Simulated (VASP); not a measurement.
VASP runs on TiS (space group R3m) share one base input (PBE GGA, plane waves, VASP's PBE PAW potentials (set 64)) and change the settings named in each case.

File POSCAR:
```
TiS
1
    1.8672850000     1.0780770000     3.1958490000
   -1.8672850000     1.0780770000     3.1958490000
    0.0000000000    -2.1561550000     3.1958490000
Ti S
1 1
Direct
  0.7624000000   0.7624000000   0.7624000000
  0.2376000000   0.2376000000   0.2376000000
```

**KPOINTS**
```
Automatic mesh
0
Gamma
11 11 11
0 0 0
```

**INCAR**
```
SYSTEM = TiS
PREC = Accurate; ENCUT = 300; LREAL = .False.
LASPH = .True.
EDIFF = 1E-6; NELM = 100; ALGO = Normal
LMAXMIX = 4
ISMEAR = -1; SIGMA = 0.05
GGA = PE
ISIF = 2
LWAVE = .False.; LCHARG = .False.
```

POTCAR, in this order: Ti_sv S (PBE.64 set). Program: vasp_std.

| change | E(σ→0) (eV/atom) | pressure (GPa) | −TS (eV) |
|---|---|---|---|
| base run | -6.9151 | -16.15 | -0.0250 |
| GGA = PS | -7.3133 | ? | ? |
| KPOINTS 1×1×1 Γ-centred mesh | -1.8859 | 28.12 | -0.1527 |
| LDAU = .TRUE., LDAUJ = 0 0, LDAUL = 2 -1, LDAUTYPE = 2, LDAUU = 8.0 0 | -4.0273 | ? | ? |

Task: Some entries are withheld; supply them.

Result: 
- GGA = PS, pressure (GPa): -19.77
- GGA = PS, −TS (eV): -0.0248
- LDAU = .TRUE., LDAUJ = 0 0, LDAUL = 2 -1, LDAUTYPE = 2, LDAUU = 8.0 0, pressure (GPa): -10.40
- LDAU = .TRUE., LDAUJ = 0 0, LDAUL = 2 -1, LDAUTYPE = 2, LDAUU = 8.0 0, −TS (eV): -0.0213

Energies of different potentials or functionals have different zeros.  At 300 eV the pressure can carry a Pulay error.

Left out are runs that ran out of time, are held back, or changed the cell or the kind of run, fixed moments of cells without a moment, rows past the twelfth, gaps on odd meshes, pressures of charged cells and columns that move by less than the noise.

The structure was generated: TiS was put into an ordered model structure, which need not be its known phase. The cell was not relaxed at this level. All runs are without spin polarisation, so magnetic states were not tried; with U = 8 eV on the Ti d shell one may well lie lower. VASP warned that the highest band is occupied, so more bands are needed.
